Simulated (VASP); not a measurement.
Wanted: the native input for a VASP 6.6.1 run.

```yaml
Task: single point
Functional: PBE
Potentials_or_basis: VASP PAW PBE potentials, release 64 (Ce, Mn_pv, S)
Cutoff: 520 eV
k_mesh: 5 × 5 × 5
Occupations: fermi-dirac, width 0.0317 eV
Spin: no spin polarisation
Dipole_correction: no
Further_INCAR_settings: ALGO = Normal; EDIFF = 1e-06; NBANDS = 36
```

The structure of Ce2MnS3 lies in POSCAR:

```
Ce2MnS3
1.0
    0.0000000000      3.7989626400      0.0000000000
    4.1358353000      0.0000000000      0.0000000000
    2.0679176500      1.8994818200     -6.8711651100
Ce Mn S
2 1 3
Direct
    0.3533200000      0.3533200000      0.2933600000
    0.6466800000      0.6466800000      0.7066400000
    0.0000000000      0.0000000000      0.0000000000
    0.0000000000      0.5000000000      0.0000000000
    0.1638000000      0.1638000000      0.6724000000
    0.8362000000      0.8362000000      0.3276000000
```

The cell was built by a generator and needn't be a form met in nature.

These files were run (other wordings do the same):

INCAR

```
SYSTEM = Ce2MnS3
PREC = Accurate
ENCUT = 520
EDIFF = 1E-6
ISMEAR = -1
SIGMA = 0.0317
LREAL = .FALSE.
LASPH = .TRUE.
NELM = 100
ALGO = Normal
ISIF = 2
LWAVE = .FALSE.
LCHARG = .FALSE.
GGA = PE
NBANDS = 36
```

KPOINTS

```
Automatic mesh
0
G
  5 5 5
  0 0 0
```

Potentials or basis: VASP PAW PBE potentials, release 64 (Ce, Mn_pv, S).

The run is started by

```sh
$ cat potpaw_PBE.64/Ce/POTCAR potpaw_PBE.64/Mn_pv/POTCAR potpaw_PBE.64/S/POTCAR > POTCAR
$ mpirun -np 1 vasp_std > vasp.out
```

It gave:

The pressure is 12.3 GPa and the largest force is 1.287 eV/Å. The band gap on the k mesh is none (metal or under the smearing width).

Caveat: the run has no spin polarisation; without U or exact exchange the f levels are misplaced, which can close gaps and shift moments and volumes; forces of over 1 eV/Å show positions far from the minimum, so gaps and moduli don't describe the material at rest.

Wall time 2.3 min on 1 thread of AMD EPYC 7R13 Processor (Zen 3) (shared host), peak memory 0.25 GiB.
